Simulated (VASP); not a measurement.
Output of a VASP run:

File OSZICAR:
```
...
DAV:  13    -0.282483037068E+02    0.10493E-04   -0.53592E-05  3946   0.489E-02    0.225E-02
DAV:  14    -0.282483071193E+02   -0.34125E-05   -0.99054E-06  4170   0.270E-02    0.706E-03
DAV:  15    -0.282483067870E+02    0.33232E-06   -0.10458E-06  2140   0.818E-03
   1 F= -.29398370E+02 E0= -.29398481E+02  d E =-.293984E+02  mag=     5.4518
       N       E                     dE             d eps       ncg     rms          rms(c)
DAV:   1    -0.283103501124E+02   -0.62043E-01   -0.60082E-01  3898   0.914E+00    0.224E+00
DAV:   2    -0.283210966046E+02   -0.10746E-01   -0.57546E-01  3936   0.894E+00    0.270E+00
DAV:   3    -0.282601524091E+02    0.60944E-01   -0.13709E-01  3916   0.451E+00    0.337E-01
DAV:   4    -0.282593358531E+02    0.81656E-03   -0.71442E-03  3908   0.523E-01    0.227E-01
DAV:   5    -0.282587874607E+02    0.54839E-03   -0.24248E-03  4072   0.381E-01    0.722E-02
DAV:   6    -0.282587777231E+02    0.97375E-05   -0.93668E-05  4038   0.697E-02    0.395E-02
DAV:   7    -0.282587846423E+02   -0.69191E-05   -0.34813E-05  3976   0.351E-02    0.196E-02
DAV:   8    -0.282587878247E+02   -0.31824E-05   -0.72631E-06  3970   0.176E-02    0.633E-03
DAV:   9    -0.282587895082E+02   -0.16835E-05   -0.48430E-07  2044   0.483E-03    0.206E-03
DAV:  10    -0.282587898474E+02   -0.33920E-06   -0.89899E-08  2002   0.267E-03
   2 F= -.29399234E+02 E0= -.29399341E+02  d E =-.864351E-03  mag=     5.4908
       N       E                     dE             d eps       ncg     rms          rms(c)
DAV:   1    -0.282585199219E+02    0.26959E-03   -0.13362E-02  3892   0.136E+00    0.330E-01
DAV:   2    -0.282586333713E+02   -0.11345E-03   -0.11491E-02  3922   0.128E+00    0.387E-01
DAV:   3    -0.282574229370E+02    0.12104E-02   -0.28585E-03  3902   0.660E-01    0.505E-02
DAV:   4    -0.282574037079E+02    0.19229E-04   -0.13892E-04  3870   0.611E-02    0.334E-02
DAV:   5    -0.282573889122E+02    0.14796E-04   -0.41629E-05  4122   0.594E-02    0.902E-03
DAV:   6    -0.282573887279E+02    0.18432E-06   -0.15849E-06  2702   0.110E-02
   3 F= -.29399265E+02 E0= -.29399382E+02  d E =-.895159E-03  mag=     5.4855
       N       E                     dE             d eps       ncg     rms          rms(c)
DAV:   1    -0.282572333474E+02    0.15556E-03   -0.22518E-02  3888   0.118E+00    0.224E-01
DAV:   2    -0.282567075745E+02    0.52577E-03   -0.17350E-03  4006   0.486E-01    0.144E-01
DAV:   3    -0.282565578386E+02    0.14974E-03   -0.58862E-04  4054   0.286E-01    0.933E-02
DAV:   4    -0.282564926361E+02    0.65203E-04   -0.18296E-04  3918   0.127E-01    0.244E-02
DAV:   5    -0.282564904326E+02    0.22035E-05   -0.10867E-05  4132   0.271E-02    0.112E-02
DAV:   6    -0.282564914066E+02   -0.97405E-06   -0.15758E-06  2096   0.124E-02
   4 F= -.29399368E+02 E0= -.29399489E+02  d E =-.103245E-03  mag=     5.4782
       N       E                     dE             d eps       ncg     rms          rms(c)
DAV:   1    -0.282574549188E+02   -0.96449E-03   -0.87242E-02  3882   0.232E+00    0.441E-01
DAV:   2    -0.282554330066E+02    0.20219E-02   -0.67118E-03  4004   0.954E-01    0.284E-01
DAV:   3    -0.282548483942E+02    0.58461E-03   -0.23105E-03  4056   0.565E-01    0.184E-01
DAV:   4    -0.282545786139E+02    0.26978E-03   -0.72779E-04  3924   0.254E-01    0.483E-02
DAV:   5    -0.282545728993E+02    0.57146E-05   -0.41712E-05  4328   0.526E-02    0.222E-02
DAV:   6    -0.282545737849E+02   -0.88564E-06   -0.66725E-06  3824   0.247E-02
   5 F= -.29399442E+02 E0= -.29399561E+02  d E =-.176952E-03  mag=     5.4638
```

**OUTCAR**
```
------------------------ aborting loop because EDIFF is reached ----------------------------------------
 Edisp (eV)   -1.14487
  FORCE on cell =-STRESS in cart. coord.  units (eV):
  Direction    XX          YY          ZZ          XY          YZ          ZX
  --------------------------------------------------------------------------------------
  Total      -0.00626    -0.00626     0.00835     0.00000     0.00000     0.00000
  in kB      -0.16309    -0.16309     0.21728     0.00000     0.00000     0.00000
  external pressure =       -0.04 kB  Pullay stress =        0.00 kB
  volume of cell :       61.54
      direct lattice vectors                 reciprocal lattice vectors
     1.812188766 -3.138802552 -0.000000000     0.275909447 -0.159296417 -0.000000000
     1.812188766  3.138802552  0.000000000     0.275909447  0.159296417 -0.000000000
     0.000000000 -0.000000000  5.409546290    -0.000000000 -0.000000000  0.184858387
 POSITION                                       TOTAL-FORCE (eV/Angst)
 -----------------------------------------------------------------------------------
      0.00000     -0.00000      2.70477         0.000000     -0.000000      0.000000
      0.00000      0.00000      0.00000         0.000000     -0.000000      0.000000
      1.81219      1.04627      1.35239        -0.000000      0.000000     -0.000000
      1.81219     -1.04627      4.05716         0.000000     -0.000000      0.000000
 -----------------------------------------------------------------------------------
    total drift:                                0.000000      0.000000      0.000000
  FREE ENERGIE OF THE ION-ELECTRON SYSTEM (eV)
  ---------------------------------------------------
  free  energy   TOTEN  =       -29.3994417841 eV

  energy  without entropy=      -29.3997994054  energy(sigma->0) =      -29.39956099

 total charge

# of ion       s       p       d       tot
------------------------------------------
    1        0.301   6.285   5.145  11.732
    2        0.301   6.285   5.145  11.732
    3        1.214   1.553   0.068   2.835
    4        1.214   1.553   0.068   2.835
--------------------------------------------------
tot          3.030  15.676  10.427  29.133

 magnetization (x)

# of ion       s       p       d       tot
------------------------------------------
    1        0.030   0.026   2.731   2.787
    2        0.030   0.026   2.731   2.787
    3       -0.000  -0.113   0.007  -0.106
    4       -0.000  -0.113   0.007  -0.106
--------------------------------------------------
tot          0.060  -0.174   5.476   5.362

 reached required accuracy - stopping structural energy minimisation
```
(Selected blocks of OUTCAR.)

**POSCAR**
```
MnAs
1
    1.8042828385    -3.1251090905     0.0000000000
    1.8042828385     3.1251090905     0.0000000000
    0.0000000000     0.0000000000     5.4294375122
Mn As
2 2
Direct
  0.0000000000   0.0000000000   0.5000000000
  0.0000000000   0.0000000000   0.0000000000
  0.3333330000   0.6666670000   0.2500000000
  0.6666670000   0.3333330000   0.7500000000
```

Reconstruct the remaining input files.

This is not unique; one that fits is the input of the run itself, PBE GGA with D3 dispersion (zero damping), plane waves, VASP's PBE PAW potentials (set 64).

### INCAR
```
# general
SYSTEM   =  MnAs
PREC     =  Accurate
ENCUT    =  520
LREAL    =  F
LASPH    =  T

# electronic loop
EDIFF    =  1E-6
NELM     =  100
ALGO     =  Normal
LMAXMIX  =  4

# smearing
ISMEAR   =  1
SIGMA    =  0.1

# functional
GGA      =  PE
IVDW     =  11

# spin
ISPIN    =  2
MAGMOM   =  2*3.6 2*0.0

# ions
IBRION   =  2
NSW      =  60
ISIF     =  3
EDIFFG   =  -0.02

# output
LWAVE    =  F
LCHARG   =  F
LORBIT   =  10
```

### KPOINTS
```
Automatic mesh
0
Gamma
9 9 5
0 0 0
```

POTCAR, in this order: Mn_pv As (PBE.64 set). Program: vasp_std.

The moments were started parallel, and other spin orders were not tried in this run.

The compound is MnAs in the NiAs type structure. This run relaxes it. Symmetry was kept, so distortions that lower it aren't found. The start is the result of an earlier pass.
